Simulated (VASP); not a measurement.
# A VASP study of Zn2P (revPBE + D3): structure first, properties next, part 4 of 6

Aim: relax Zn2P, then compute properties on the relaxed cell. The cell is invented: other elements were put on sites of a known structure type. It may not be a known or stable phase.

VASP 6.6.1, plane waves and PAW; the level of theory is named at each step.

Still holding for the runs below: This run has no spin polarisation. Its electron count is odd, so without a moment it is a metal by construction. The k-mesh is coarse for a metal.

So far. Step 6 (Density of states (revPBE + D3)): The finer mesh and the other smearing move the Fermi level by +0.00 eV from the 7×7×7 run, a small shift, which tests the Fermi level alone. Step 7 (Volume scan with revPBE + D3): The pressure here is 5.39 GPa.

The database entry behind the starting cell is an old determination (1945), so it need not match the best structure at ambient conditions.

### Step 8. Volume scan with revPBE + D3 (run 2)

Level of this step: revPBE with D3; plane waves and PAW (Zn, P); invented cell (VASP).

Input file INCAR:

```
SYSTEM = Zn2P
PREC = Accurate
ENCUT = 400
EDIFF = 1E-06
NELM = 100
ISMEAR = -1
SIGMA = 0.05
LREAL = .FALSE.
ALGO = Normal
GGA = RE
IVDW = 11
NBANDS = 20
LORBIT = 11
LWAVE = .FALSE.
LCHARG = .FALSE.
ISIF = 2
```

Input file POSCAR:

```
Zn2P
1.0
    0.0000000000      2.8697274890      2.8697274890
    2.8697274890      0.0000000000      2.8697274890
    2.8697274890      2.8697274890      0.0000000000
Zn P
2 1
Direct
    0.7500000000      0.7500000000      0.7500000000
    0.5000000000      0.5000000000      0.5000000000
    0.0000000000      0.0000000000      0.0000000000
```

Input file KPOINTS:

```
Automatic mesh
0
Gamma
7 7 7
0 0 0
```

The projector-augmented-wave data sets are Zn and P (PBE family, release 64).

Command:

```sh
$ mpirun -np 1 vasp_std
```

Output:

```text
[... set-up lines as in an earlier step ...]
 entering main loop
       N       E                     dE             d eps       ncg     rms          rms(c)
DAV:   1     0.133224969459E+03    0.13322E+03   -0.12122E+04   800   0.164E+03
DAV:   2     0.104392205174E+01   -0.13218E+03   -0.12835E+03   812   0.304E+02
DAV:   3    -0.640236297277E+01   -0.74463E+01   -0.73493E+01   916   0.785E+01
DAV:   4    -0.651911073163E+01   -0.11675E+00   -0.11656E+00   880   0.916E+00
DAV:   5    -0.652052412595E+01   -0.14134E-02   -0.14132E-02   944   0.967E-01    0.754E+00
DAV:   6    -0.604706938007E+01    0.47345E+00   -0.17793E+00  1072   0.349E+01    0.563E+00
DAV:   7    -0.603557548741E+01    0.11494E-01   -0.30638E-01   912   0.999E+00    0.275E+00
DAV:   8    -0.603280144423E+01    0.27740E-02   -0.45599E-02   908   0.564E+00    0.608E-01
DAV:   9    -0.603187792179E+01    0.92352E-03   -0.81214E-03   928   0.394E+00    0.107E-01
DAV:  10    -0.603198038927E+01   -0.10247E-03   -0.18902E-03  1028   0.958E-01    0.806E-02
DAV:  11    -0.603205289512E+01   -0.72506E-04   -0.39300E-04  1060   0.679E-01    0.273E-02
DAV:  12    -0.603204138209E+01    0.11513E-04   -0.15520E-04  1092   0.394E-01    0.110E-02
DAV:  13    -0.603204547042E+01   -0.40883E-05   -0.27346E-05   872   0.541E-02    0.104E-02
DAV:  14    -0.603204552960E+01   -0.59181E-07   -0.28422E-06   856   0.776E-02
   1 F= -.76791348E+01 E0= -.76711988E+01  d E =-.158720E-01
```

It took 24 s on 1 MPI rank of Intel Xeon Platinum 8488C (Sapphire Rapids), shared host; peak memory 0.16 GiB.

OUTCAR, selected parts (step 8):

```text
   ENCUT  =  400.0 eV  29.40 Ry    5.42 a.u.   6.62  6.62  6.62*2*pi/ulx,y,z

   NELECT =      29.0000    total number of electrons

 E-fermi :   5.2227

 k-point     1 :       0.0000    0.0000    0.0000
  band No.  band energies     occupation
    ...
     11      -2.3237      2.00000
     12       3.2518      2.00000
     13       3.8780      2.00000
     14       3.8780      2.00000
     15       3.8780      2.00000
     16       7.9604      0.00000
     17       7.9604      0.00000
     18       7.9604      0.00000
     19      11.4811      0.00000
     20      11.5890      0.00000

 Edisp (eV)   -1.64709

  Total       0.99477     0.99477     0.99477     0.00000     0.00000    -0.00000
  in kB      33.71955    33.71955    33.71955     0.00000     0.00000    -0.00000
  external pressure =       33.72 kB  Pullay stress =        0.00 kB

 POSITION                                       TOTAL-FORCE (eV/Angst)
 -----------------------------------------------------------------------------------
      4.30459      4.30459      4.30459         0.000000     -0.000000      0.000000
      2.86973      2.86973      2.86973         0.000000      0.000000     -0.000000
      0.00000      0.00000      0.00000        -0.000000     -0.000000     -0.000000
 -----------------------------------------------------------------------------------
    total drift:                               -0.000001     -0.000001     -0.000001

  FREE ENERGIE OF THE ION-ELECTRON SYSTEM (eV)
  ---------------------------------------------------
  free  energy   TOTEN  =        -7.6791348142 eV

  energy  without entropy=       -7.6632627960  energy(sigma->0) =       -7.67119881

[... 4 parts as in an earlier step ...]

[... 12 further parts left out ...]
```

Numbers from this step:

```
free energy (TOTEN)     : -7.679 eV
energy at zero smearing : -7.671 eV
Fermi energy            : 5.223 eV
pressure                : 3.372 GPa
```

The pressure falls from 5.39 to 3.37 GPa.

The run ends at a pressure of 3.37 GPa.

### Step 9. Volume scan with revPBE + D3 (run 3)

INCAR is that of step 8.

Input file POSCAR:

```
Zn2P
1.0
    0.0000000000      2.8895193385      2.8895193385
    2.8895193385      0.0000000000      2.8895193385
    2.8895193385      2.8895193385      0.0000000000
Zn P
2 1
Direct
    0.7500000000      0.7500000000      0.7500000000
    0.5000000000      0.5000000000      0.5000000000
    0.0000000000      0.0000000000      0.0000000000
```

KPOINTS is that of step 8.

Command:

```sh
$ mpirun -np 1 vasp_std
```

Output:

```text
[... set-up lines as in an earlier step ...]
 entering main loop
       N       E                     dE             d eps       ncg     rms          rms(c)
DAV:   1     0.133036293450E+03    0.13304E+03   -0.11915E+04   808   0.163E+03
DAV:   2     0.650369818665E+00   -0.13239E+03   -0.12838E+03   808   0.302E+02
DAV:   3    -0.646911079832E+01   -0.71195E+01   -0.70427E+01   896   0.769E+01
DAV:   4    -0.657155049703E+01   -0.10244E+00   -0.10234E+00   880   0.869E+00
[...]
DAV:  12    -0.609232409200E+01    0.11123E-04   -0.15283E-04  1048   0.392E-01    0.107E-02
DAV:  13    -0.609232842973E+01   -0.43377E-05   -0.28291E-05   888   0.561E-02    0.109E-02
DAV:  14    -0.609232846628E+01   -0.36556E-07   -0.28700E-06   848   0.788E-02
   1 F= -.76960769E+01 E0= -.76879748E+01  d E =-.162042E-01
```

Wall time 22 s (1 MPI rank); peak memory 0.16 GiB.

Parts of OUTCAR (step 9):

```text
 Edisp (eV)   -1.60375

  Total       0.47828     0.47828     0.47828    -0.00000    -0.00000     0.00000
  in kB      15.88130    15.88130    15.88130    -0.00000    -0.00000     0.00000
  external pressure =       15.88 kB  Pullay stress =        0.00 kB

 POSITION                                       TOTAL-FORCE (eV/Angst)
 -----------------------------------------------------------------------------------
      4.33428      4.33428      4.33428        -0.000000     -0.000000     -0.000000
      2.88952      2.88952      2.88952         0.000000      0.000000      0.000000
      0.00000      0.00000      0.00000         0.000000      0.000000      0.000000
 -----------------------------------------------------------------------------------
    total drift:                               -0.000001     -0.000001     -0.000001

  FREE ENERGIE OF THE ION-ELECTRON SYSTEM (eV)
  ---------------------------------------------------
  free  energy   TOTEN  =        -7.6960769025 eV

  energy  without entropy=       -7.6798727363  energy(sigma->0) =       -7.68797482

[... 1 part as in an earlier step ...]

[... 2 further parts left out ...]
[key lines of the parts left out:]
E-fermi :   5.0129
```

The pressure falls from 3.37 to 1.59 GPa.

The run ends at a pressure of 1.59 GPa.

### Step 10. Volume scan with revPBE + D3 (run 4)

INCAR is that of step 9.

Input file POSCAR:

```
Zn2P
1.0
    0.0000000000      2.9090437101      2.9090437101
    2.9090437101      0.0000000000      2.9090437101
    2.9090437101      2.9090437101      0.0000000000
Zn P
2 1
Direct
    0.7500000000      0.7500000000      0.7500000000
    0.5000000000      0.5000000000      0.5000000000
    0.0000000000      0.0000000000      0.0000000000
```

KPOINTS is that of step 9.

Command:

```sh
$ mpirun -np 1 vasp_std
```

Output:

```text
[... set-up lines as in an earlier step ...]
 entering main loop
       N       E                     dE             d eps       ncg     rms          rms(c)
[... 14 cycles as in an earlier step ...]
   1 F= -.77027474E+01 E0= -.76944568E+01  d E =-.165813E-01
```

The job ended after 18 s (1 MPI rank; peak memory 0.16 GiB).

From OUTCAR (step 10):

```text
 Edisp (eV)   -1.56316

[... 6 parts as in an earlier step ...]

[... 1 further part left out ...]
[key lines of the parts left out:]
E-fermi :   4.8105
```

The pressure falls from 1.59 to 0.01 GPa.

The run ends at a pressure of 0.01 GPa.

### Step 11. Volume scan with revPBE + D3 (run 5)

INCAR is that of step 10.

Input file POSCAR:

```
Zn2P
1.0
    0.0000000000      2.9283094617      2.9283094617
    2.9283094617      0.0000000000      2.9283094617
    2.9283094617      2.9283094617      0.0000000000
Zn P
2 1
Direct
    0.7500000000      0.7500000000      0.7500000000
    0.5000000000      0.5000000000      0.5000000000
    0.0000000000      0.0000000000      0.0000000000
```

KPOINTS is that of step 10.

Command:

```sh
$ mpirun -np 1 vasp_std
```

Output:

```text
[... set-up lines as in an earlier step ...]
 entering main loop
       N       E                     dE             d eps       ncg     rms          rms(c)
DAV:   1     0.132816237124E+03    0.13282E+03   -0.11787E+04   800   0.158E+03
DAV:   2     0.960062932812E+00   -0.13186E+03   -0.12769E+03   816   0.301E+02
DAV:   3    -0.652541187507E+01   -0.74855E+01   -0.74060E+01   896   0.791E+01
DAV:   4    -0.664167847713E+01   -0.11627E+00   -0.11615E+00   880   0.914E+00
[...]
DAV:  12    -0.617515316001E+01    0.10941E-04   -0.15128E-04  1040   0.396E-01    0.101E-02
DAV:  13    -0.617515800564E+01   -0.48456E-05   -0.29681E-05   888   0.584E-02    0.118E-02
DAV:  14    -0.617515799976E+01    0.58890E-08   -0.28029E-06   800   0.781E-02
   1 F= -.77003768E+01 E0= -.76918756E+01  d E =-.170024E-01
```

Run time: 18 s. Hardware: 1 MPI rank; peak memory 0.16 GiB.

Parts of OUTCAR (step 11):

```text
 Edisp (eV)   -1.52522

  Total      -0.42992    -0.42992    -0.42992     0.00000     0.00000     0.00000
  in kB     -13.71582   -13.71582   -13.71582     0.00000     0.00000     0.00000
  external pressure =      -13.72 kB  Pullay stress =        0.00 kB

 POSITION                                       TOTAL-FORCE (eV/Angst)
 -----------------------------------------------------------------------------------
      4.39246      4.39246      4.39246         0.000000      0.000000      0.000000
      2.92831      2.92831      2.92831        -0.000000      0.000000     -0.000000
      0.00000      0.00000      0.00000        -0.000000     -0.000000     -0.000000
 -----------------------------------------------------------------------------------
    total drift:                               -0.000001     -0.000001     -0.000002

  FREE ENERGIE OF THE ION-ELECTRON SYSTEM (eV)
  ---------------------------------------------------
  free  energy   TOTEN  =        -7.7003768341 eV

  energy  without entropy=       -7.6833744104  energy(sigma->0) =       -7.69187562

[... 1 part as in an earlier step ...]

[... 2 further parts left out ...]
[key lines of the parts left out:]
E-fermi :   4.6153
```

The pressure falls from 0.01 to -1.37 GPa.

The run ends at a pressure of -1.37 GPa.

### Step 12. Volume scan with revPBE + D3 (run 6)

INCAR is that of step 11.

Input file POSCAR:

```
Zn2P
1.0
    0.0000000000      2.9473249910      2.9473249910
    2.9473249910      0.0000000000      2.9473249910
    2.9473249910      2.9473249910      0.0000000000
Zn P
2 1
Direct
    0.7500000000      0.7500000000      0.7500000000
    0.5000000000      0.5000000000      0.5000000000
    0.0000000000      0.0000000000      0.0000000000
```

KPOINTS is that of step 11.

Command:

```sh
$ mpirun -np 1 vasp_std
```

Output:

```text
[... set-up lines as in an earlier step ...]
 entering main loop
       N       E                     dE             d eps       ncg     rms          rms(c)
DAV:   1     0.132323942102E+03    0.13232E+03   -0.12167E+04   800   0.160E+03
DAV:   2     0.564352268968E+00   -0.13176E+03   -0.12833E+03   804   0.300E+02
DAV:   3    -0.655343053800E+01   -0.71178E+01   -0.70361E+01   912   0.762E+01
DAV:   4    -0.666207020068E+01   -0.10864E+00   -0.10854E+00   880   0.886E+00
[...]
DAV:  12    -0.620028739504E+01    0.98847E-05   -0.14807E-04  1024   0.388E-01    0.100E-02
DAV:  13    -0.620029238965E+01   -0.49946E-05   -0.29047E-05   872   0.596E-02    0.120E-02
DAV:  14    -0.620029236519E+01    0.24459E-07   -0.28424E-06   856   0.787E-02
   1 F= -.76900937E+01 E0= -.76813641E+01  d E =-.174592E-01
```

Elapsed: 13 s, on 1 MPI rank; peak memory 0.17 GiB.

From OUTCAR (step 12):

```text
 Edisp (eV)   -1.48980

  Total      -0.82694    -0.82694    -0.82694    -0.00000     0.00000     0.00000
  in kB     -25.87436   -25.87436   -25.87436    -0.00000     0.00000     0.00000
  external pressure =      -25.87 kB  Pullay stress =        0.00 kB

 POSITION                                       TOTAL-FORCE (eV/Angst)
 -----------------------------------------------------------------------------------
      4.42099      4.42099      4.42099         0.000000      0.000000      0.000000
      2.94732      2.94732      2.94732        -0.000000     -0.000000     -0.000000
      0.00000      0.00000      0.00000        -0.000000     -0.000000     -0.000000
 -----------------------------------------------------------------------------------
    total drift:                               -0.000001     -0.000001     -0.000002

  FREE ENERGIE OF THE ION-ELECTRON SYSTEM (eV)
  ---------------------------------------------------
  free  energy   TOTEN  =        -7.6900937346 eV

  energy  without entropy=       -7.6726344936  energy(sigma->0) =       -7.68136411

[... 1 part as in an earlier step ...]

[... 2 further parts left out ...]
[key lines of the parts left out:]
E-fermi :   4.4267
```

The pressure falls from -1.37 to -2.59 GPa.

The run ends at a pressure of -2.59 GPa.

### Step 13. Volume scan with revPBE + D3 (run 7)

A prediction first. A parabola through the 6 pressures of evenly scaled cells so far, P = 0.01 -74.1 t +205 t² GPa with t = ln(V/V₁) and V₁ the volume at scale 1, gives -3.61 GPa at t = +0.0583.

INCAR is that of step 12.

Input file POSCAR:

```
Zn2P
1.0
    0.0000000000      2.9660982678      2.9660982678
    2.9660982678      0.0000000000      2.9660982678
    2.9660982678      2.9660982678      0.0000000000
Zn P
2 1
Direct
    0.7500000000      0.7500000000      0.7500000000
    0.5000000000      0.5000000000      0.5000000000
    0.0000000000      0.0000000000      0.0000000000
```

KPOINTS is that of step 12.

Command:

```sh
$ mpirun -np 1 vasp_std
```

Output:

```text
[... set-up lines as in an earlier step ...]
 entering main loop
       N       E                     dE             d eps       ncg     rms          rms(c)
DAV:   1     0.132127883920E+03    0.13213E+03   -0.12008E+04   800   0.160E+03
DAV:   2     0.546839829367E+00   -0.13158E+03   -0.12797E+03   808   0.300E+02
DAV:   4    -0.667348162144E+01   -0.10348E+00   -0.10339E+00   900   0.873E+00
DAV:   5    -0.667482689031E+01   -0.13453E-02   -0.13452E-02   944   0.940E-01    0.614E+00
[...]
DAV:  12    -0.621572114662E+01    0.96818E-05   -0.14523E-04  1028   0.383E-01    0.985E-03
DAV:  13    -0.621572631052E+01   -0.51639E-05   -0.29320E-05   880   0.613E-02    0.122E-02
DAV:  14    -0.621572626780E+01    0.42716E-07   -0.28891E-06   848   0.797E-02
   1 F= -.76725171E+01 E0= -.76635498E+01  d E =-.179345E-01
```

Elapsed: 13 s, on 1 MPI rank; peak memory 0.16 GiB.

Parts of OUTCAR (step 13):

```text
 Edisp (eV)   -1.45679

  Total      -1.19501    -1.19501    -1.19501     0.00000     0.00000    -0.00000
  in kB     -36.68573   -36.68573   -36.68573     0.00000     0.00000    -0.00000
  external pressure =      -36.69 kB  Pullay stress =        0.00 kB

 POSITION                                       TOTAL-FORCE (eV/Angst)
 -----------------------------------------------------------------------------------
      4.44915      4.44915      4.44915        -0.000000     -0.000000      0.000000
      2.96610      2.96610      2.96610         0.000000      0.000000      0.000000
      0.00000      0.00000      0.00000        -0.000000     -0.000000     -0.000000
 -----------------------------------------------------------------------------------
    total drift:                               -0.000002     -0.000002     -0.000002

  FREE ENERGIE OF THE ION-ELECTRON SYSTEM (eV)
  ---------------------------------------------------
  free  energy   TOTEN  =        -7.6725171040 eV

  energy  without entropy=       -7.6545825906  energy(sigma->0) =       -7.66354985

[... 1 part as in an earlier step ...]

[... 2 further parts left out ...]
[key lines of the parts left out:]
E-fermi :   4.2446
```

The pressure falls from -2.59 to -3.67 GPa. The parabola predicted -3.61 GPa, +0.05 GPa off.

### Step 14. Comparing the runs

Times are for 1 MPI rank of Intel Xeon Platinum 8488C (Sapphire Rapids), shared host. Results by setting:

```
no.  volume scale  energy above the lowest point (meV/atom)  pressure (GPa)  time  memory (GiB)
  1          0.94                                     17.35           5.389  21 s          0.16
  2          0.96                                      7.75           3.372  24 s          0.16
  3          0.98                                      2.16           1.588  22 s          0.16
  4             1                                         0         0.01388  18 s          0.16
  5          1.02                                      0.86          -1.372  18 s          0.16
  6          1.04                                      4.36          -2.587  13 s          0.17
  7          1.06                                      10.3          -3.669  13 s          0.16
```

### Step 15. Fit for revPBE + D3

This step: Birch-Murnaghan fit, revPBE with D3; plane waves and PAW; invented cell (VASP 6.6.1).

Derived from the runs above.

Numbers from this step:

| Item | Value |
| --- | --- |
| pressure derivative of the bulk modulus | 5.460 |
| r.m.s. error of the fit | 1.90e-5 eV/atom |
| minimum inside the sampled range | yes |
| bulk modulus | 72.56 GPa |
| equilibrium volume of the fit | 16.48 Å³/atom |

The energy above the fitted minimum by volume:

```
volume (Å³/atom)  energy above the fitted minimum (eV/atom)
          15.427                                     0.0174
          15.755                                    0.00783
          16.084                                    0.00224
          16.412                                     7.5e-5
          16.740                                     9.4e-4
          17.068                                    0.00444
          17.397                                     0.0104
```

The fitted volume lies +0.39 % from the relaxed one. At a finite cutoff and mesh the minimum of the energy and the zero of the stress don't quite coincide, and the relaxation stops at a threshold.

[end of part 4 of 6]

[Lines on the potential files, build, host, timing and source positions are cut from VASP's logs without a mark.]

[Logs are printed without paths, hosts, clocks, repeated set-up lines and the standing remarks that a program may print on its own settings, such as how far it seeks lower states.]

[Hosts, paths, dates, database ids (printed as entryN), source tags and the programs' standing remarks are cut or masked in the printed files.]

[A measured line is paired with the nearest computed mode of its activity, which favours agreement.]

[In band tables of VASP the shares of atoms and orbitals are scaled to a sum of 1 inside the atoms' spheres.]
